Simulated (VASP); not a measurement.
Input:

```xyz
12
Lattice="3.6929 0.0000 0.0000 0.0000 5.2226 0.0000 0.0000 0.0000 26.1441" Properties=species:S:1:pos:R:3 pbc="T T T"
Mg     0.0000     0.0000     8.7315
Mg     1.8465     2.6113    10.0802
Mg     0.0000     0.0000    12.2798
Mg     1.8465     2.6113    13.8643
Mg     0.0000     0.0000    16.0639
Mg     1.8465     2.6113    17.4126
S      1.8465     0.0000    10.3368
S      0.0000     2.6113     8.3743
S      1.8465     0.0000    14.0340
S      0.0000     2.6113    12.1101
S      1.8465     0.0000    17.7698
S      0.0000     2.6113    15.8073
```

Method: PBE GGA, VASP's PBE PAW potentials (set 64) (plane waves; VASP). Run with PREC = Normal, 400 eV cut-off, 6×4×1 Γ-centred mesh, Gaussian smearing of 0.050 eV, potentials Mg S.

Estimate the energy per atom (σ→0), band gap (on the k-mesh) with the smallest direct gap where there is one.

```yaml
band gap (on the k-mesh): 1.77 eV
smallest direct gap (on the k-mesh): 1.77 eV
energy per atom (σ→0): -4.073 eV/atom
```

Total energies compare only between runs with the same potentials, cut-off and functional.

The cell is a thin slab with vacuum, built from MgS (rock salt): (110) face.
